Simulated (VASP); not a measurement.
All values below come from PBE GGA, VASP's PBE PAW potentials (set 64) (plane waves; VASP).

The input files of a VASP run:

KPOINTS:
```
k-points along high-symmetry lines
10
Line-mode
Reciprocal
  0.000000   0.000000   0.000000 ! GAMMA
  0.500000   0.000000   0.000000 ! M

  0.500000   0.000000   0.000000 ! M
  0.333333   0.333333   0.000000 ! K

  0.333333   0.333333   0.000000 ! K
  0.000000   0.000000   0.000000 ! GAMMA

  0.000000   0.000000   0.000000 ! GAMMA
  0.000000   0.000000   0.500000 ! A

  0.000000   0.000000   0.500000 ! A
  0.500000   0.000000   0.500000 ! L

  0.500000   0.000000   0.500000 ! L
  0.333333   0.333333   0.500000 ! H

  0.333333   0.333333   0.500000 ! H
  0.000000   0.000000   0.500000 ! A

  0.500000   0.000000   0.500000 ! L
  0.500000   0.000000   0.000000 ! M

  0.333333   0.333333   0.500000 ! H
  0.333333   0.333333   0.000000 ! K
```

### POSCAR
```
GaS
1
    3.6269194647    -0.0000000000     0.0000000000
   -1.8134597323     3.1410042665    -0.0000000000
    0.0000000000    -0.0000000000    16.8093313544
Ga S
4 4
Direct
  0.3333330000   0.6666670000   0.1765490213
  0.6666670000   0.3333330000   0.6765490213
  0.6666670000   0.3333330000   0.8234509787
  0.3333330000   0.6666670000   0.3234509787
  0.3333330000   0.6666670000   0.6120958741
  0.6666670000   0.3333330000   0.1120958741
  0.6666670000   0.3333330000   0.3879041259
  0.3333330000   0.6666670000   0.8879041259
```

INCAR:
```
! general
SYSTEM  = GaS
PREC    = Accurate
ENCUT   = 400   ! plane-wave cut-off (eV)
LREAL   = F   ! projection in real space or not
LASPH   = T
ICHARG  = 11

! electronic loop
EDIFF   = 1E-6
NELM    = 100
ALGO    = Normal
LMAXMIX = 4   ! l cut-off of mixed one-centre charges

! smearing
ISMEAR  = 0   ! Gaussian
SIGMA   = 0.05   ! width (eV)

! functional
GGA     = PE   ! PBE

! output
LWAVE   = F
LCHARG  = F
```

POTCAR, in this order: Ga_d S (PBE.64 set). Program: vasp_std. Read from the step before: CHGCAR.

Q: What will the output report for the number of irreducible k-points (NKPTS), largest plane-wave count, number of space-group operations, FFT grid (NGX, NGY, NGZ)?

A: 
| Item | Value |
|---|---|
| number of irreducible k-points (NKPTS) | 90 |
| largest plane-wave count | 3518 |
| number of space-group operations | 24 |
| FFT grid (NGX, NGY, NGZ) | 24 × 24 × 112 |

The structure is layered beta-GaS (P6_3/mmc), the known phase of GaS. It was relaxed first, which changed the volume by +11 %, mostly along c: PBE without a dispersion correction binds the layers too weakly.
